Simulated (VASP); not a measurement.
A convergence study with VASP on ZrB$_{2}$ (space group no. 191 when undisturbed): a few settings are varied, all else stays as given below, so the limit is that of these other settings. One atom is moved off its site, so that forces are finite.

```
CELL_PARAMETERS angstrom
      1.59292    -2.75903     0.00000
      1.59292     2.75903     0.00000
      0.00000     0.00000     3.54765
ATOMIC_POSITIONS crystal
  Zr 0.00000 0.00000 0.01409
  B  0.33333 0.66667 0.50000
  B  0.66667 0.33333 0.50000
```

Calculation: PBE GGA, VASP's PBE PAW potentials (set 64) (plane waves; VASP). The last row used: 400 eV cut-off, 12×12×9 Γ-centred mesh, Fermi-Dirac smearing of 0.10 eV, potentials Zr_sv B.

| setting | E (eV/atom) | pressure (GPa) | largest force (eV/Å) | irreducible k-points |
|---|---|---|---|---|
| EDIFF = 1E-01 | -8.3205 | -0.07 | 0.676 | 95 |
| EDIFF = 1E-02 | -8.3209 | -5.05 | 0.694 | 95 |
| EDIFF = 1E-03 | -8.3200 | -2.34 | 0.687 | 95 |
| EDIFF = 1E-04 | -8.3200 | -2.30 | 0.686 | 95 |
| EDIFF = 1E-05 | -8.3200 | -2.22 | 0.686 | 95 |
| EDIFF = 1E-06 | -8.3200 | -2.23 | 0.686 | 95 |
| EDIFF = 1E-07 | -8.3200 | -2.24 | 0.686 | 95 |
| EDIFF = 1E-08 | -8.3200 | -2.24 | 0.686 | 95 |
| EDIFF = 1E-10 | -8.3200 | -2.24 | 0.686 | 95 |
| EDIFF = 1E-12 | -8.3200 | -2.24 | 0.686 | 95 |

Left out are rungs that failed or repeat a setting and relaxations that didn't move; long series are thinned to 24 rows.

The structure is a typed ZrB2 crystal (space group no. 191). The cell was not relaxed at this level, it is distorted from the ideal structure.
